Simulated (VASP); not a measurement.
# BiSb (rocksalt type) (Fm-3m) in VASP: a series of runs

BiSb (rocksalt type) is run at these levels: PBE; tasks: electric field gradients.

All numbers are computed with VASP 6.6.1; they aren't measurements. Logs are shortened: lines on timing, memory, paths and dates and some standing lists are left out, and cuts for length are marked.

### Step 1. The cell of the first run

Symmetry: Fm-3m, No. 225, cubic system. The conventional cell has a = 6.498 Å, b = 6.498 Å, c = 6.498 Å, α = 90.00°, β = 90.00°, γ = 90.00°. Bi (site symmetry m-3m) has 6 Sb at 3.25 Å within 4.3 Å. Within 4.3 Å of Sb (site symmetry m-3m) lie 6 Bi at 3.25 Å.

### Step 2. Electric field gradients, PBE (34.30 Å³/atom)

INCAR reads:

```
PREC = Accurate ; ENCUT = 400
EDIFF = 1E-8 ; ISMEAR = -1
SIGMA = 0.05 ; LREAL = False
LASPH = True ; NELM = 120
ALGO = Normal ; ISIF = 2
LWAVE = False ; LCHARG = False
GGA = PE ; LEFG = True
NBANDS = 17 ; GGA_COMPAT = False
```

KPOINTS reads:

```
regular mesh
0
Gamma
  10 10 10
```

POSCAR reads:

```
BiSb
1.0
    0.0000000000      3.2490917263      3.2490917263
    3.2490917263      0.0000000000      3.2490917263
    3.2490917263      3.2490917263      0.0000000000
Bi Sb
1 1
Direct
    0.0000000000      0.0000000000      0.0000000000
    0.5000000000      0.5000000000      0.5000000000
```

Potentials or basis: VASP PAW PBE potentials, release 64 (Bi_d, Sb).

The run is started by

```sh
$ cat potpaw_PBE.64/Bi_d/POTCAR potpaw_PBE.64/Sb/POTCAR > POTCAR
$ mpirun -np 1 vasp_std > vasp.out
```

OUTCAR:

```text
PREC = Accurate
   ENCUT = 400
   EDIFF = 1E-8
   ISMEAR = -1
   LREAL = False
   LASPH = True
   NELM = 120
   ISIF = 2
   GGA = PE

 ion  position               nearest neighbor table
   1  0.000  0.000  0.000-   2 3.25   2 3.25   2 3.25   2 3.25   2 3.25   2 3.25
   2  0.500  0.500  0.500-   1 3.25   1 3.25   1 3.25   1 3.25   1 3.25   1 3.25

  LATTYP: Found a face centered cubic cell.
 ALAT       =     6.4981834526

  Lattice vectors:

 A1 = (   0.0000000000,   3.2490917263,   3.2490917263)
 A2 = (   3.2490917263,   0.0000000000,   3.2490917263)
 A3 = (   3.2490917263,   3.2490917263,   0.0000000000)

Analysis of symmetry for initial positions (statically):
=====================================================================
 Subroutine PRICEL returns:
 Original cell was already a primitive cell.

 Routine SETGRP: Setting up the symmetry group for a
 face centered cubic supercell.

 Subroutine GETGRP returns: Found 48 space group operations
 (whereof 48 operations were pure point group operations)
 out of a pool of 48 trial point group operations.

The static configuration has the point symmetry O_h .

Analysis of symmetry for dynamics (positions and initial velocities):
=====================================================================
 Subroutine PRICEL returns:
 Original cell was already a primitive cell.

 Routine SETGRP: Setting up the symmetry group for a
 face centered cubic supercell.

 Subroutine GETGRP returns: Found 48 space group operations
 (whereof 48 operations were pure point group operations)
 out of a pool of 48 trial point group operations.

The dynamic configuration has the point symmetry O_h .

 Subroutine INISYM returns: Found 48 space group operations
 (whereof 48 operations are pure point group operations),
 and found     1 'primitive' translations

----------------------------------------------------------------------------------------

                                     Primitive cell

  volume of cell :      68.5987

  direct lattice vectors                    reciprocal lattice vectors
     0.000000000  3.249091726  3.249091726    -0.153889161  0.153889161  0.153889161
     3.249091726  0.000000000  3.249091726     0.153889161 -0.153889161  0.153889161
     3.249091726  3.249091726  0.000000000     0.153889161  0.153889161 -0.153889161

  length of vectors
     4.594909585  4.594909585  4.594909585     0.266543846  0.266543846  0.266543846

  position of ions in fractional coordinates (direct lattice)
     0.000000000  0.000000000  0.000000000
     0.500000000  0.500000000  0.500000000

  ion indices of the primitive-cell ions
   primitive index   ion index
                 1           1
                 2           2

----------------------------------------------------------------------------------------

 KPOINTS: regular mesh

Automatic generation of k-mesh.
 Grid dimensions read from file:
 generate k-points for:   10   10   10

 Generating k-lattice:

  Cartesian coordinates                     Fractional coordinates (reciprocal lattice)
    -0.015388916  0.015388916  0.015388916     0.100000000  0.000000000  0.000000000
     0.015388916 -0.015388916  0.015388916     0.000000000  0.100000000  0.000000000
     0.015388916  0.015388916 -0.015388916     0.000000000  0.000000000  0.100000000

  Length of vectors
     0.026654385  0.026654385  0.026654385

  Shift w.r.t. Gamma in fractional coordinates (k-lattice)
     0.000000000  0.000000000  0.000000000

 Subroutine IBZKPT returns following result:
 ===========================================

 Found     47 irreducible k-points:

 Following reciprocal coordinates:
            Coordinates               Weight
  0.000000  0.000000  0.000000      1.000000
  0.100000  0.000000  0.000000      8.000000
  0.200000  0.000000  0.000000      8.000000
  0.300000  0.000000  0.000000      8.000000
  0.400000  0.000000  0.000000      8.000000
  0.500000  0.000000  0.000000      4.000000
[... 16 lines left out ...]
  0.300000  0.300000  0.000000      6.000000
  0.400000  0.300000  0.000000     24.000000
 [... further k-points ...]
   k-points           NKPTS =     47   k-points in BZ     NKDIM =     47   number of bands    NBANDS=     17
   number of dos      NEDOS =    301   number of ions     NIONS =      2
   total plane-waves  NPLWV =  27000
   dimension x,y,z NGX =    30 NGY =   30 NGZ =   30
   dimension x,y,z NGXF=    60 NGYF=   60 NGZF=   60
   ions per type =               1   1
   NGX,Y,Z   is equivalent  to a cutoff of  10.85, 10.85, 10.85 a.u.
   NGXF,Y,Z  is equivalent  to a cutoff of  21.71, 21.71, 21.71 a.u.
 SYSTEM =  unknown system
   PREC   = accura    normal or accurate (medium, high low for compatibility)
   ISTART =      0    job   : 0-new  1-cont  2-samecut
   ICHARG =      2    charge: 1-file 2-atom 10-const
   ISPIN  =      1    spin polarized calculation?
   LNONCOLLINEAR =      F non collinear calculations
   LSORBIT =      F    spin-orbit coupling
   LASPH  =      T    aspherical Exc in radial PAW
   ENCUT  =  400.0 eV  29.40 Ry    5.42 a.u.   7.49  7.49  7.49*2*pi/ulx,y,z
   NELM   =    120;   NELMIN=  2; NELMDL= -5     # of ELM steps
   EDIFF  = 0.1E-07   stopping-criterion for ELM
   LREAL  =      F    real-space projection
   EDIFFG = 0.1E-06   stopping-criterion for IOM
   NSW    =      0    number of steps for IOM
   IBRION =     -1    ionic relax: 0-MD 1-quasi-New 2-CG
   NFREE  =      0    steps in history (QN), initial steepest desc. (CG)
   ISIF   =      2    stress and relaxation
   ISYM   =      2    0-nonsym 1-usesym 2-fastsym
   POTIM  = 0.5000    time-step for ionic-motion
   TEBEG  =    0.0;   TEEND  =   0.0 temperature during run
   PSTRESS=    0.0 pullay stress
   NELECT =      20.0000    total number of electrons
   NUPDOWN=      -1.0000    fix difference up-down
   EMIN   =  10.00;   EMAX   =-10.00  energy-range for DOS
   EFERMI =   0.00;   METHOD = LEGACY
   ISMEAR =    -1;   SIGMA  =   0.05  broadening in eV -4-tet -1-fermi 0-gaus
   EFERMI_NEDOS =   21; number of points for ismear=-14 and -15
   IALGO  =     38    algorithm
   IMIX   =      4    mixing-type and parameters
     AMIX     =   0.40;   BMIX     =  1.00
     AMIX_MAG =   1.60;   BMIX_MAG =  1.00
  volume/ion in A,a.u.               =      34.30       231.46
  Fermi-wavevector in a.u.,A,eV,Ry     =   1.085541  2.051375 16.033092  1.178399
  Thomas-Fermi vector in A             =   2.221657
   LORBIT       =      0    0 simple, 1 ext, 2 COOP (PROOUT), +10 PAW based schemes
   GGA     = PE    functional components
   LHFCALC =     F    Hartree Fock is set to
   AEXX    =    0.0000 exact exchange contribution
   IVDW    =     0    specifies the selected vdW correction
   LEPSILON=     F    determine dielectric tensor
   LRPA    =     F    only Hartree local field effects (RPA)
 non-spin polarized calculation
  energy-cutoff  :      400.00
  volume of cell :       68.60
 maximum number of plane-waves:      1266
 NGX is ok and might be reduce to    30
   NGX = 15   NGY = 15   NGZ = 15

 number of electron      20.0000014 magnetization

 Free energy of the ion-electron system (eV)
  ---------------------------------------------------
  ext. energy  EPLUGINS =         0.00000000
  ---------------------------------------------------
  free energy    TOTEN  =        -7.93082754 eV

  energy without entropy =       -7.92235406  energy(sigma->0) =       -7.92659080

 E-fermi :   6.0061     XC(G=0):  -9.3640

 val. band max:        5.9394309213   @ k =   0.2000   0.1000   0.0000
 cond. band min:       6.0320002038   @ k =  -0.3000   0.4000   0.2000
 fundamental gap:      0.0925692825
 Fermi energy:         6.0061027135

 k-point     1 :       0.0000    0.0000    0.0000
  band No.  band energies     occupation
      1     -16.8248      2.00000
      2     -16.8248      2.00000
      3     -16.8209      2.00000
      4     -16.8209      2.00000
      5     -16.8209      2.00000
      6      -6.3551      2.00000
[... 9 lines left out ...]
     16      11.2398      0.00000
     17      12.8606      0.00000

 k-point     2 :       0.1000    0.0000    0.0000
  band No.  band energies     occupation
      1     -16.8251      2.00000
      2     -16.8251      2.00000
      3     -16.8208      2.00000
      4     -16.8204      2.00000
      5     -16.8204      2.00000
      6      -6.2676      2.00000
[... 9 lines left out ...]
     16      11.4199      0.00000
     17      13.5669      0.00000

 k-point     3 :       0.2000    0.0000    0.0000
  band No.  band energies     occupation
      1     -16.8261      2.00000
      2     -16.8261      2.00000
      3     -16.8203      2.00000
      4     -16.8189      2.00000
      5     -16.8189      2.00000
      6      -6.0101      2.00000
[... 9 lines left out ...]
     16      11.9453      0.00000
     17      14.9248      0.00000

 k-point     4 :       0.3000    0.0000    0.0000
  band No.  band energies     occupation
      1     -16.8274      2.00000
      2     -16.8274      2.00000
      3     -16.8198      2.00000
      4     -16.8169      2.00000
      5     -16.8169      2.00000
      6      -5.6035      2.00000
[... 9 lines left out ...]
     16      12.7816      0.00000
     17      16.2159      0.00000

 k-point     5 :       0.4000    0.0000    0.0000
  band No.  band energies     occupation
      1     -16.8286      2.00000
      2     -16.8286      2.00000
      3     -16.8194      2.00000
      4     -16.8152      2.00000
      5     -16.8152      2.00000
      6      -5.1171      2.00000
[... 9 lines left out ...]
     16      13.8772      0.00000
     17      15.7834      0.00000

 k-point     6 :       0.5000    0.0000    0.0000
  band No.  band energies     occupation
      1     -16.8290      2.00000
      2     -16.8290      2.00000
      3     -16.8191      2.00000
      4     -16.8145      2.00000
      5     -16.8145      2.00000
      6      -4.8284      2.00000
[... 9 lines left out ...]
     16      14.8792      0.00000
     17      14.8792      0.00000
[... 281 lines left out ...]
 k-point    21 :      -0.3000    0.2000    0.0000
  band No.  band energies     occupation
      1     -16.8287      2.00000
      2     -16.8277      2.00000
      3     -16.8182      2.00000
      4     -16.8158      2.00000
      5     -16.8158      2.00000
      6      -5.0537      2.00000
[... 9 lines left out ...]
     16      14.0591      0.00000
     17      15.1695      0.00000

 k-point    22 :      -0.2000    0.2000    0.0000
  band No.  band energies     occupation
      1     -16.8277      2.00000
      2     -16.8271      2.00000
      3     -16.8194      2.00000
      4     -16.8175      2.00000
      5     -16.8161      2.00000
      6      -5.4806      2.00000
[... 9 lines left out ...]
     16      14.0472      0.00000
     17      14.6646      0.00000

 k-point    23 :       0.3000    0.3000    0.0000
  band No.  band energies     occupation
      1     -16.8323      2.00000
      2     -16.8231      2.00000
      3     -16.8221      2.00000
      4     -16.8147      2.00000
      5     -16.8147      2.00000
      6      -5.4162      2.00000
[... 9 lines left out ...]
     16      14.2692      0.00000
     17      14.6440      0.00000

 k-point    24 :       0.4000    0.3000    0.0000
  band No.  band energies     occupation
      1     -16.8335      2.00000
      2     -16.8230      2.00000
      3     -16.8221      2.00000
      4     -16.8136      2.00000
      5     -16.8133      2.00000
      6      -5.1096      2.00000
[... 9 lines left out ...]
     16      15.0437      0.00000
     17      15.5466      0.00000

 [... further k-points ...]

------------------------ aborting loop because EDIFF is reached ----------------------------------------

  FORCE on cell =-STRESS in cart. coord.  units (eV):
  Direction    XX          YY          ZZ          XY          YZ          ZX
  --------------------------------------------------------------------------------------
  -------------------------------------------------------------------------------------
  Total       -0.9731521     -0.9731521     -0.9731521      0.0000000      0.0000000     -0.0000000
  in kB      -22.7287414    -22.7287414    -22.7287414      0.0000000      0.0000000     -0.0000000
  external PRESSURE =     -22.7287414 kB  Pullay stress =       0.0000000 kB

 VOLUME and BASIS-vectors are now :
 -----------------------------------------------------------------------------
  energy-cutoff  :      400.00
  volume of cell :       68.60
      direct lattice vectors                 reciprocal lattice vectors
     0.000000000  3.249091726  3.249091726    -0.153889161  0.153889161  0.153889161
     3.249091726  0.000000000  3.249091726     0.153889161 -0.153889161  0.153889161
     3.249091726  3.249091726  0.000000000     0.153889161  0.153889161 -0.153889161

 POSITION                                       TOTAL-FORCE (eV/Angst)
 -----------------------------------------------------------------------------------
      0.00000      0.00000      0.00000         0.000000      0.000000     -0.000000
      3.24909      3.24909      3.24909        -0.000000     -0.000000      0.000000
 -----------------------------------------------------------------------------------
    total drift:                               -0.000000      0.000000      0.000000

  FREE ENERGIE OF THE ION-ELECTRON SYSTEM (eV)
  ---------------------------------------------------
  free  energy   TOTEN  =        -7.9308275447 eV

  energy  without entropy=       -7.9223540615  energy(sigma->0) =       -7.92659080

 Electric field gradients (V/A^2)
---------------------------------------------------------------------
 ion       V_xx      V_yy      V_zz      V_xy      V_xz      V_yz
---------------------------------------------------------------------
   1      -0.000     0.000     0.000     0.000     0.000     0.000
   2       0.000    -0.000     0.000     0.000     0.000     0.000
---------------------------------------------------------------------

 Electric field gradients after diagonalization (V/A^2)
 (convention: |V_zz| > |V_xx| > |V_yy|)
----------------------------------------------------------------------
 ion       V_xx      V_yy      V_zz     asymmetry (V_yy - V_xx)/ V_zz
----------------------------------------------------------------------
   1      -0.000    -0.000     0.000       0.000
   2      -0.000    -0.000     0.000       0.000
----------------------------------------------------------------------

           NMR quadrupolar parameters

 Cq : quadrupolar parameter    Cq=e*Q*V_zz/h
 eta: asymmetry parameters     (V_yy - V_xx)/ V_zz
 Q  : nuclear electric quadrupole moment in mb (millibarn)
----------------------------------------------------------------------
 ion       Cq(MHz)       eta       Q (mb)
----------------------------------------------------------------------
   1       0.000       0.000       1.000
   2       0.000       0.000       1.000
----------------------------------------------------------------------
```

It took 30 s on 1 thread of Intel Xeon (Emerald Rapids), shared host; peak memory 0.19 GiB.

What came out:

* Free energy: -7.9308 eV
* Pressure: -2.3 GPa
* Band gap on the k mesh: zero (bands 10 and 11 overlap by 0.23 eV)
* Largest electric field gradient by atom: under 0.05 V/Å² on every atom

Caveat: spin-orbit coupling is left out, which moves the levels of the heavy elements.

(Part 1 of 2 ends here.)

The gap in the log of VASP goes by the Fermi energy; the results here count the filled bands.